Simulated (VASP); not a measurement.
Output of a VASP run:

**OSZICAR**
```
       N       E                     dE             d eps       ncg     rms          rms(c)
DAV:   1     0.235002057674E+03    0.23500E+03   -0.12045E+04   864   0.138E+03
DAV:   2     0.129547119929E+02   -0.22205E+03   -0.21751E+03   968   0.326E+02
DAV:   3    -0.797010114744E+01   -0.20925E+02   -0.20757E+02  1146   0.108E+02
DAV:   4    -0.872914211721E+01   -0.75904E+00   -0.75754E+00  1206   0.238E+01
DAV:   5    -0.873840083317E+01   -0.92587E-02   -0.92578E-02  1030   0.232E+00    0.360E+00
DAV:   6    -0.855416526789E+01    0.18424E+00   -0.48530E-01  1114   0.495E+00    0.244E+00
DAV:   7    -0.855078573479E+01    0.33795E-02   -0.18139E-01  1020   0.222E+00    0.110E+00
DAV:   8    -0.855317624191E+01   -0.23905E-02   -0.23325E-02   908   0.146E+00    0.235E-01
DAV:   9    -0.855329113974E+01   -0.11490E-03   -0.30546E-03   944   0.455E-01    0.967E-02
DAV:  10    -0.855341646281E+01   -0.12532E-03   -0.39474E-04   912   0.162E-01    0.294E-02
DAV:  11    -0.855343469617E+01   -0.18233E-04   -0.48984E-05  1062   0.436E-02    0.135E-02
DAV:  12    -0.855343583699E+01   -0.11408E-05   -0.10722E-05   986   0.197E-02    0.336E-03
DAV:  13    -0.855343591033E+01   -0.73337E-07   -0.88025E-07  1002   0.619E-03
   1 F= -.95705419E+01 E0= -.95705419E+01  d E =0.000000E+00
```

**OUTCAR**
```
------------------------ aborting loop because EDIFF is reached ----------------------------------------
  Edisp (eV):   -1.01711
  FORCE on cell =-STRESS in cart. coord.  units (eV):
  Direction    XX          YY          ZZ          XY          YZ          ZX
  --------------------------------------------------------------------------------------
  Total      -0.00507    -0.00507    -0.05079     0.00000     0.00000    -0.00000
  in kB      -0.06507    -0.06507    -0.65173     0.00000     0.00000    -0.00000
  external pressure =       -0.26 kB  Pullay stress =        0.00 kB
  volume of cell :      124.87
      direct lattice vectors                 reciprocal lattice vectors
     2.272880033 -3.936743855  0.000000000     0.219985214 -0.127008517  0.000000000
     2.272880033  3.936743855  0.000000000     0.219985214  0.127008517  0.000000000
     0.000000000  0.000000000  6.977513911     0.000000000  0.000000000  0.143317522
  FREE ENERGIE OF THE ION-ELECTRON SYSTEM (eV)
  ---------------------------------------------------
  free  energy   TOTEN  =        -9.5705418877 eV

  energy  without entropy=       -9.5705418877  energy(sigma->0) =       -9.57054189

 total charge

# of ion       s       p       d       tot
------------------------------------------
    1        1.499   0.487   9.838  11.823
    2        1.515   2.766   0.011   4.292
    3        1.515   2.766   0.011   4.292
--------------------------------------------------
tot          4.529   6.018   9.860  20.408

 Electric field gradients after diagonalization (V/A^2)
 (convention: |V_zz| > |V_xx| > |V_yy|)
----------------------------------------------------------------------
 ion       V_xx      V_yy      V_zz     asymmetry (V_yy - V_xx)/ V_zz
----------------------------------------------------------------------
   1      -5.780    -5.778    11.558       0.000
   2     -12.038   -12.037    24.075       0.000
   3     -12.038   -12.037    24.075       0.000
```
(Selected blocks of OUTCAR.)

POSCAR:
```
PbI2
1
    2.2728800334    -3.9367438546     0.0000000000
    2.2728800334     3.9367438546    -0.0000000000
   -0.0000000000    -0.0000000000     6.9775139113
Pb I
1 2
Direct
  0.0000000000   0.0000000000   0.0000000000
  0.3333330000   0.6666670000   0.2718067464
  0.6666670000   0.3333330000   0.7281932536
```

**Question.** Write an INCAR and KPOINTS that could have produced this output.

**Answer.** Several could match; the one computed here: the input of the run itself, PBE GGA with D4 dispersion, plane waves, VASP's PBE PAW potentials (set 64).

KPOINTS:
```
Automatic mesh
0
Gamma
6 6 4
0 0 0
```

**INCAR**
```
ALGO=Normal
EDIFF=1E-7
ENCUT=520
GGA=PE
ISIF=2
ISMEAR=-5
IVDW=13
LASPH=.True.
LCHARG=.True.
LEFG=.True.
LMAXMIX=4
LORBIT=11
LREAL=.False.
LWAVE=.False.
NEDOS=601
NELM=100
PREC=Accurate
SYSTEM=PbI2
```

POTCAR, in this order: Pb_d I (PBE.64 set). Program: vasp_std.

The compound is PbI2 in the 1T layered structure. It was relaxed first.
